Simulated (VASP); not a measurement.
Calculation: HSE06 screened hybrid, VASP's PBE PAW potentials (set 64) (plane waves; VASP 6.6.1).

A VASP calculation is set up with these files.

File KPOINTS:
```
kpoints
0
gamma
  1 1 1
```

### POSCAR
```
La36O53
11.8208520
  1.0000000093   0.0000000000   0.0000000000
 -0.5000000046   0.8660253257   0.0000000000
  0.0000000000   0.0000000000   1.0420014413
La O
36 53
Cartesian
  0.1669162165   0.0960418282   0.3916706141
  0.0003086693   0.1923426253   0.1288620249
  0.1666789978   0.0961266056   0.9131014480
  0.0002033559   0.1929310706   0.6498809814
 -0.0032001337   0.3843542085   0.3902256066
 -0.1659135321   0.4824186233   0.1293071721
  0.0005765302   0.3857309699   0.9139055474
 -0.1662750445   0.4812584627   0.6495353195
 -0.1651342994   0.6726196213   0.3913555815
 -0.3333874380   0.7696564344   0.1296058023
 -0.1663249243   0.6734434850   0.9131928445
 -0.3333477924   0.7696307385   0.6498530580
  0.5003938838   0.0952937288   0.3915656116
  0.3329972940   0.1921200269   0.1294422109
  0.5000119267   0.0960622696   0.9131166209
  0.3329682114   0.1928839445   0.6498317044
  0.3369934285   0.3838217352   0.3915495007
  0.1670613911   0.4816033150   0.1264265684
  0.3328260176   0.3855217432   0.9134430988
  0.1667452001   0.4804098019   0.6473389245
  0.1660641842   0.6733345865   0.3906171305
  0.0002816193   0.7678796122   0.1300167810
  0.1665768105   0.6727349931   0.9138656584
  0.0002283907   0.7696008847   0.6497580958
  0.8327326831   0.0949072308   0.3915807926
  0.6666703974   0.1924535020   0.1291819931
  0.8333206148   0.0960031679   0.9130737934
  0.6667563149   0.1923099764   0.6500212136
  0.6669329683   0.3849936355   0.3915604063
  0.4990557636   0.4820414048   0.1298489277
  0.6666794654   0.3849607631   0.9130316826
  0.4996349376   0.4817414975   0.6497997731
  0.4979672599   0.6730539571   0.3914578879
  0.3329925856   0.7679801559   0.1304760351
  0.4997494331   0.6735439614   0.9131674943
  0.3330464781   0.7690403579   0.6493689393
  0.1666658889   0.0959979386   0.1842834893
 -0.0001462010   0.1918371023   0.3364834089
  0.0001045413   0.0002145572   1.0415443023
  0.1666758534   0.0959690342   0.7056775403
  0.0000814200   0.1924178368   0.8576820978
  0.0001680349   0.0003520989   0.5211216830
 -0.0000714926   0.3836274083   0.1844749960
 -0.1680092040   0.4801883066   0.3365651754
  0.8331152587   0.2884093038   1.0415509147
 -0.0004109288   0.3847454696   0.7058739695
 -0.1669185208   0.4810723576   0.8576923750
 -0.1665050876   0.2886174834   0.5217165006
 -0.1680338512   0.6740415487   0.1838860983
 -0.3333915990   0.7703638622   0.3368717828
  0.6664942261   0.5772973178   1.0416272434
 -0.1669901319   0.6736587421   0.7055762052
 -0.3332924482   0.7698604587   0.8576740330
  0.6666892739   0.5771960133   0.5213102401
  0.5001665065   0.0965055058   0.1843052400
  0.3336390941   0.1916450693   0.3369806705
  0.3332475958   0.0001656148   1.0415301785
  0.5000933323   0.0963346990   0.7055148545
  0.3333160443   0.1923657672   0.8576314451
  0.3332319023   0.0002977357   0.5211720604
  0.3336128422   0.3831796904   0.1872142576
  0.1669886569   0.2873178089   0.0000296561
  0.3338243333   0.3847241621   0.7059015876
  0.1666955953   0.4807853644   0.8568221947
  0.1672180785   0.2888771034   0.5237662190
  0.1665367374   0.6737052372   0.1843421457
  0.0004359285   0.7711462747   0.3368687739
 -0.0013629976   0.5781040438   1.0410475655
  0.1663986330   0.6740510683   0.7053125163
 -0.0000423399   0.7700774202   0.8576503557
 -0.0012115864   0.5777061256   0.5202908363
  0.8332011501   0.0965592493   0.1843237635
  0.6666682186   0.1923945349   0.3367703145
  0.6666385701   0.0003147231   1.0416397483
  0.8332677942   0.0965522178   0.7055341824
  0.6665977155   0.1924549241   0.8576917376
  0.6664798650   0.0002910945   0.5220396151
  0.6664229210   0.3847739332   0.1842385372
  0.5016787632   0.4806249864   0.3366526840
  0.4998501213   0.2887405683   1.0418758423
  0.6667093127   0.3847707788   0.7054443511
  0.5002318570   0.4810540367   0.8577142222
  0.4998796802   0.2887377023   0.5216832796
  0.5013604924   0.6737636065   0.1837933938
  0.3323430786   0.7709660984   0.3369384741
  0.3346731530   0.5773996851   1.0418647432
  0.5006742955   0.6737733652   0.7059072433
  0.3333209146   0.7699574660   0.8577971150
  0.3356035640   0.5794709256   0.5225966324
```

**INCAR**
```
LMAXMIX=6
ENCUT=400   ! plane-wave cut-off (eV)
AEXX=0.25
ISPIN=2   ! spin-polarised
SYSTEM=La36O53
ISMEAR=0   ! Gaussian
NELMIN=4
HFSCREEN=0.2
LCHARG=.FALSE.
NELM=50   ! most electronic steps
ISIF=0
NELECT=715.0
LORBIT=10
LWAVE=.FALSE.
LHFCALC=.TRUE.
SIGMA=0.05   ! width (eV)
PREC=Normal
NUPDOWN=1
ISYM=0
ALGO=Normal
LREAL=Auto
GGA=PE
EDIFF=1E-5   ! SCF stop (eV)
PRECFOCK=Fast
LASPH=.TRUE.   ! aspherical one-centre terms
```

POTCAR, in this order: La O (PBE.64 set). Program: vasp_gam. Read from the step before: WAVECAR. The INCAR's line for the spin-polarised start is left out here.

What VASP printed:

File OSZICAR:
```
       N       E                     dE             d eps       ncg     rms          rms(c)
DAV:   1    -0.859133269988E+03   -0.85913E+03   -0.52109E+01  2816   0.268E+01    0.433E+00
DAV:   2    -0.859038153002E+03    0.95117E-01   -0.33596E+00  3008   0.561E+00    0.281E+00
DAV:   3    -0.858736613789E+03    0.30154E+00   -0.15228E+00  3088   0.322E+00    0.181E+00
DAV:   4    -0.858756245802E+03   -0.19632E-01   -0.33393E-01  3304   0.140E+00    0.134E+00
DAV:   5    -0.858745010596E+03    0.11235E-01   -0.68878E-02  3392   0.671E-01    0.631E-01
DAV:   6    -0.858745297639E+03   -0.28704E-03   -0.19144E-02  3272   0.342E-01    0.354E-01
DAV:   7    -0.858745048754E+03    0.24889E-03   -0.47390E-03  3440   0.198E-01    0.244E-01
DAV:   8    -0.858745066121E+03   -0.17367E-04   -0.18992E-03  3456   0.116E-01    0.165E-01
DAV:   9    -0.858745094779E+03   -0.28658E-04   -0.53532E-04  3224   0.703E-02    0.105E-01
DAV:  10    -0.858745111703E+03   -0.16924E-04   -0.15914E-04  2320   0.393E-02    0.668E-02
DAV:  11    -0.858745127003E+03   -0.15300E-04   -0.63268E-05  1816   0.253E-02    0.417E-02
DAV:  12    -0.858745137398E+03   -0.10395E-04   -0.19325E-05  1416   0.207E-02    0.259E-02
DAV:  13    -0.858745144775E+03   -0.73771E-05   -0.13851E-05  1304   0.187E-02
   1 F= -.85874514E+03 E0= -.85874514E+03  d E =-.203100E-13  mag=     1.0000
```

### OUTCAR
```
------------------------ aborting loop because EDIFF is reached ----------------------------------------
  volume of cell :     1490.55
      direct lattice vectors                 reciprocal lattice vectors
    11.820852110  0.000000000  0.000000000     0.084596270  0.048841684  0.000000000
    -5.910426055 10.237157204  0.000000000     0.000000000  0.097683369  0.000000000
     0.000000000  0.000000000 12.317344821     0.000000000  0.000000000  0.081186328
 POSITION                                       TOTAL-FORCE (eV/Angst)
 -----------------------------------------------------------------------------------
      1.97309      1.13530      4.62988        -0.047100     -0.041180     -0.070205
      0.00365      2.27365      1.52326        -0.040347     -0.029302      0.170237
      1.97029      1.13630     10.79364         0.004940     -0.009184     -0.082079
      0.00240      2.28061      7.68215        -0.007127     -0.012673      0.074647
     -0.03783      4.54339      4.61280        -0.029617      0.110088     -0.152400
     -1.96124      5.70260      1.52852         0.119474     -0.038618      0.213059
      0.00682      4.55967     10.80314        -0.066685     -0.085902     -0.197014
     -1.96551      5.68889      7.67806        -0.005587     -0.007353      0.116854
     -1.95203      7.95094      4.62616         0.136400     -0.031115     -0.151583
     -3.94092      9.09799      1.53205        -0.007326      0.089034      0.096242
     -1.96610      7.96068     10.79472        -0.048402      0.043984     -0.107287
     -3.94045      9.09769      7.68182         0.015883      0.027148      0.047320
      5.91508      1.12645      4.62864        -0.049448      0.024113     -0.077448
      3.93631      2.27102      1.53012         0.048785      0.017162      0.124433
      5.91057      1.13554     10.79382        -0.029863      0.005242     -0.067328
      3.93597      2.28005      7.68156         0.014326     -0.017967      0.089138
      3.98355      4.53710      4.62845         0.065588      0.099032     -0.208953
      1.97481      5.69296      1.49447        -0.007469      0.096970      0.291333
      3.93429      4.55720     10.79768         0.067946     -0.078535     -0.143633
      1.97107      5.67885      7.65210        -0.016451      0.021436     -0.048657
      1.96302      7.95939      4.61743        -0.025270     -0.296063     -0.258753
      0.00333      9.07699      1.53691         0.021969     -0.090156      0.237035
      1.96908      7.95230     10.80267        -0.000629      0.110404     -0.243400
      0.00270      9.09734      7.68069         0.021807     -0.020366      0.040193
      9.84361      1.12188      4.62882         0.099472      0.110692     -0.092695
      7.88061      2.27496      1.52704        -0.002005      0.006929      0.092106
      9.85056      1.13484     10.79331         0.024586      0.006280     -0.074098
      7.88163      2.27327      7.68380        -0.006862      0.012172      0.091298
      7.88372      4.55095      4.62858        -0.031282     -0.075251     -0.067100
      5.89926      5.69814      1.53492        -0.125329     -0.032297      0.182585
      7.88072      4.55056     10.79281        -0.004955     -0.005618     -0.076041
      5.90611      5.69459      7.68119         0.020715     -0.025226      0.099514
      5.88640      7.95607      4.62737        -0.056024     -0.071136     -0.146906
      3.93626      9.07818      1.54234        -0.025250     -0.094329      0.180135
      5.90746      7.96186     10.79442         0.051190      0.032408     -0.072598
      3.93689      9.09071      7.67609        -0.029393     -0.005578      0.081191
      1.97013      1.13478      2.17839         0.013639      0.074783     -0.005373
     -0.00173      2.26768      3.97752         0.021906     -0.011889      0.014243
      0.00124      0.00254     12.31194         0.000288     -0.000751     -0.051755
      1.97025      1.13444      8.34171        -0.000482      0.003863      0.007178
      0.00096      2.27454     10.13853         0.007311      0.053671      0.026558
      0.00199      0.00416      6.16010        -0.030152     -0.022495      0.018552
     -0.00085      4.53480      2.18065         0.083973     -0.233338     -0.043609
     -1.98601      5.67623      3.97849        -0.209054     -0.012555     -0.016724
      9.84813      3.40924     12.31202         0.016509      0.011039     -0.016289
     -0.00486      4.54802      8.34403         0.040168      0.034636      0.013599
     -1.97312      5.68669     10.13865         0.020130     -0.000867      0.024711
     -1.96823      3.41170      6.16713        -0.007877      0.027265      0.065770
     -1.98630      7.96775      2.17369        -0.145437     -0.032677     -0.029172
     -3.94097      9.10636      3.98211        -0.003145     -0.075468      0.044353
      7.87853      6.82415     12.31292         0.016439      0.000631     -0.009571
     -1.97397      7.96322      8.34051         0.004700     -0.014344      0.013127
     -3.93980      9.10041     10.13844         0.003953     -0.030805      0.012300
      7.88084      6.82295      6.16233         0.005233     -0.008777      0.030868
      5.91239      1.14078      2.17864         0.040911     -0.044878     -0.027722
      3.94390      2.26541      3.98340        -0.023700     -0.011107      0.007910
      3.93927      0.00196     12.31177        -0.006349     -0.002459     -0.046688
      5.91153      1.13876      8.33979        -0.003814     -0.014111      0.010153
      3.94008      2.27393     10.13793         0.001564      0.043350      0.009935
      3.93908      0.00352      6.16070         0.004491     -0.007137      0.023814
      3.94359      4.52951      2.21303        -0.120936     -0.202786     -0.114057
      1.97395      3.39634      0.00035        -0.006565     -0.045337     -0.041653
      3.94609      4.54777      8.34436        -0.042621      0.030911      0.000727
      1.97048      5.68329     10.12837         0.003112      0.001090      0.045996
      1.97666      3.41477      6.19136        -0.005750     -0.103405      0.008446
      1.96861      7.96377      2.17908         0.027516      0.431215     -0.260003
      0.00515      9.11561      3.98208        -0.073791      0.259000     -0.019829
     -0.01611      6.83368     12.30607        -0.029230      0.023938     -0.055771
      1.96697      7.96786      8.33739         0.006081     -0.038212      0.026996
     -0.00050      9.10297     10.13816         0.048766     -0.030310      0.016961
     -0.01432      6.82898      6.15028        -0.060854     -0.013402      0.247315
      9.84915      1.14141      2.17886        -0.052828     -0.046354     -0.025229
      7.88059      2.27427      3.98091        -0.000875     -0.029192      0.003541
      7.88024      0.00372     12.31307         0.007332     -0.034963     -0.030873
      9.84994      1.14133      8.34002         0.001929     -0.029982      0.004099
      7.87975      2.27498     10.13865        -0.007743     -0.001610      0.011119
      7.87836      0.00344      6.17095         0.017668      0.063855      0.064245
      7.87769      4.54836      2.17786         0.044367      0.047083     -0.049809
      5.93027      5.68140      3.97952         0.152363     -0.015721      0.043252
      5.90865      3.41316     12.31586        -0.012680      0.003866     -0.023104
      7.88107      4.54832      8.33895         0.011116      0.028162     -0.001021
      5.91317      5.68647     10.13891        -0.020907      0.008634      0.011590
      5.90900      3.41313      6.16674        -0.000724      0.028697      0.055931
      5.92651      7.96446      2.17259         0.119025      0.005526     -0.001273
      3.92858      9.11348      3.98290         0.078102      0.232634     -0.025896
      3.95612      6.82536     12.31573         0.015161      0.037380     -0.060253
      5.91840      7.96458      8.34443        -0.005411      0.004666      0.022186
      3.94014      9.10155     10.13989        -0.051772     -0.054069      0.002989
      3.96712      6.84984      6.17754         0.058282     -0.032136      0.178067
 -----------------------------------------------------------------------------------
    total drift:                               -0.009411      0.006485      0.001055
  FREE ENERGIE OF THE ION-ELECTRON SYSTEM (eV)
  ---------------------------------------------------
  free  energy   TOTEN  =      -858.7451447748 eV

  energy  without entropy=     -858.7451447748  energy(sigma->0) =     -858.74514477

  exchange ACFDT corr.  =         0.00000000  see jH, gK, PRB 81, 115126

 total charge

# of ion       s       p       d       f       tot
...
```
(Selected blocks of OUTCAR.)

File OUTCAR:
```
 val. band max:        9.4406149840   @ k =   0.0000   0.0000   0.0000

 cond. band min:       9.9904194855   @ k =   0.0000   0.0000   0.0000


 Fermi energy:         9.7099141147

 spin component 1

 k-point     1 :       0.0000    0.0000    0.0000
  band No.  band energies     occupation
      1     -26.9376      1.00000
      2     -26.8288      1.00000
      3     -26.8035      1.00000
      4     -26.7961      1.00000
      5     -26.7873      1.00000
      6     -26.7818      1.00000
      7     -26.7800      1.00000
      8     -26.7778      1.00000
      9     -26.7717      1.00000
     10     -26.7211      1.00000
     11     -26.7149      1.00000
     12     -26.7121      1.00000
     13     -26.7069      1.00000
     14     -26.7061      1.00000
     15     -26.6999      1.00000
     16     -26.6952      1.00000
     17     -26.6949      1.00000
     18     -26.6927      1.00000
     19     -26.6888      1.00000
     20     -26.6884      1.00000
     21     -26.6775      1.00000
     22     -26.6743      1.00000
     23     -26.6690      1.00000
     24     -26.6571      1.00000
     25     -26.6526      1.00000
     26     -26.6507      1.00000
     27     -26.6339      1.00000
     28     -26.6261      1.00000
     29     -26.6249      1.00000
     30     -26.6234      1.00000
     31     -26.6162      1.00000
     32     -26.6087      1.00000
     33     -26.5878      1.00000
     34     -26.5777      1.00000
     35     -26.5382      1.00000
     36     -26.4796      1.00000
     37     -14.0474      1.00000
     38     -14.0073      1.00000
     39     -14.0008      1.00000
     40     -13.9992      1.00000
     41     -13.9635      1.00000
     42     -13.9533      1.00000
     43     -13.9502      1.00000
     44     -13.9421      1.00000
     45     -13.9375      1.00000
     46     -13.9323      1.00000
     47     -13.9246      1.00000
     48     -13.9235      1.00000
     49     -13.9189      1.00000
...
```

The run is a single point at fixed atoms, not a relaxation: forces of up to 0.5 eV/Å remain.  The cell is charged, with a uniform compensating background. The supercell is sampled at Γ alone, which is coarse: total energies, pressure and levels can be off, energies of defects by several tenths of an eV. The run has a spin-polarised start.

The cell is a supercell of hexagonal La2O3 (P-3m1) with one oxygen atom removed (a single O vacancy, labelled vac_O2), charge -1. The cell's shape comes from a PBE relaxation.
